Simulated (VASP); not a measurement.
Computed with LDA (Ceperley-Alder, Perdew-Zunger), VASP's LDA PAW potentials (set 64) (plane waves; VASP).

VASP input:

INCAR:
```
PREC = Accurate
EDIFF = 1E-6   # SCF stop (eV)
LREAL = .False.
IBRION = 2   # conjugate gradients
ISIF = 3   # ions, shape and volume
LWAVE = .False.
ALGO = Normal   # blocked Davidson
LASPH = .True.
NSW = 60   # most ionic steps
LCHARG = .False.
SIGMA = 0.05   # width (eV)
ENCUT = 520
NELM = 100
EDIFFG = -0.01
SYSTEM = MgO
ISMEAR = 0
```

### KPOINTS
```
Automatic
0
G
  10 10 10
```

POSCAR:
```
MgO
1.0
  0.0000000000   2.0727971973   2.0727971973
  2.0727971973   0.0000000000   2.0727971973
  2.0727971973   2.0727971973   0.0000000000
Mg O
1 1
Direct
  0.0000000000   0.0000000000   0.0000000000
  0.5000000000   0.5000000000   0.5000000000
```

POTCAR, in this order: Mg O (LDA.64 set). Program: vasp_std.

The run wrote:

### OUTCAR
```
 ion  position               nearest neighbor table
   1  0.000  0.000  0.000-   2 2.07   2 2.07   2 2.07   2 2.07   2 2.07   2 2.07
   2  0.500  0.500  0.500-   1 2.07   1 2.07   1 2.07   1 2.07   1 2.07   1 2.07
  LATTYP: Found a face centered cubic cell.
 ALAT       =     4.1455943946
 Subroutine PRICEL returns:
 Original cell was already a primitive cell.
 Subroutine GETGRP returns: Found 48 space group operations
The static configuration has the point symmetry O_h .
The dynamic configuration has the point symmetry O_h .
 Subroutine INISYM returns: Found 48 space group operations
 Subroutine IBZKPT returns following result:
 Found     47 irreducible k-points:

 Following reciprocal coordinates:
            Coordinates               Weight
  0.000000  0.000000  0.000000      1.000000
  0.100000  0.000000  0.000000      8.000000
  0.200000  0.000000  0.000000      8.000000
  0.300000  0.000000  0.000000      8.000000
  0.400000  0.000000  0.000000      8.000000
  0.500000  0.000000  0.000000      4.000000
  0.100000  0.100000  0.000000      6.000000
  0.200000  0.100000  0.000000     24.000000
  0.300000  0.100000  0.000000     24.000000
...
```

**OSZICAR**
```
       N       E                     dE             d eps       ncg     rms          rms(c)
DAV:   1     0.945364006829E+01    0.94536E+01   -0.48946E+03   872   0.892E+02
DAV:   2    -0.147242930873E+02   -0.24178E+02   -0.23773E+02   920   0.137E+02
DAV:   3    -0.150323420488E+02   -0.30805E+00   -0.30805E+00   904   0.169E+01
DAV:   4    -0.150327614881E+02   -0.41944E-03   -0.41944E-03  1120   0.632E-01
DAV:   5    -0.150327616008E+02   -0.11265E-06   -0.11265E-06   928   0.737E-03    0.710E+00
DAV:   6    -0.135091356265E+02    0.15236E+01   -0.97861E+00   752   0.221E+01    0.223E+00
DAV:   7    -0.134689980888E+02    0.40138E-01   -0.44866E-02   768   0.258E+00    0.125E+00
DAV:   8    -0.134455833359E+02    0.23415E-01   -0.23629E-02   752   0.209E+00    0.131E-01
DAV:   9    -0.134455053366E+02    0.77999E-04   -0.16112E-04  1152   0.132E-01    0.797E-02
DAV:  10    -0.134454818419E+02    0.23495E-04   -0.37368E-05   776   0.764E-02    0.741E-03
DAV:  11    -0.134454810847E+02    0.75719E-06   -0.30969E-06   704   0.115E-02
   1 F= -.13445481E+02 E0= -.13445481E+02  d E =-.134455E+02
```

OUTCAR:
```
------------------------ aborting loop because EDIFF is reached ----------------------------------------
  FORCE on cell =-STRESS in cart. coord.  units (eV):
  Direction    XX          YY          ZZ          XY          YZ          ZX
  --------------------------------------------------------------------------------------
  Total        0.0084030      0.0084030      0.0084030     -0.0000000     -0.0000000      0.0000000
  in kB        0.7558678      0.7558678      0.7558678     -0.0000000     -0.0000000      0.0000000
  external PRESSURE =       0.7558678 kB  Pullay stress =       0.0000000 kB
  volume of cell :       17.81
      direct lattice vectors                 reciprocal lattice vectors
     0.000000000  2.072797197  2.072797197    -0.241219932  0.241219932  0.241219932
     2.072797197  0.000000000  2.072797197     0.241219932 -0.241219932  0.241219932
     2.072797197  2.072797197  0.000000000     0.241219932  0.241219932 -0.241219932
  FREE ENERGIE OF THE ION-ELECTRON SYSTEM (eV)
  ---------------------------------------------------
  free  energy   TOTEN  =       -13.4454810847 eV

  energy  without entropy=      -13.4454810847  energy(sigma->0) =      -13.44548108

 reached required accuracy - stopping structural energy minimisation
```
(Selected blocks of OUTCAR.)

The compound is MgO in the rock salt structure. It was relaxed first. The start is the result of an earlier pass.
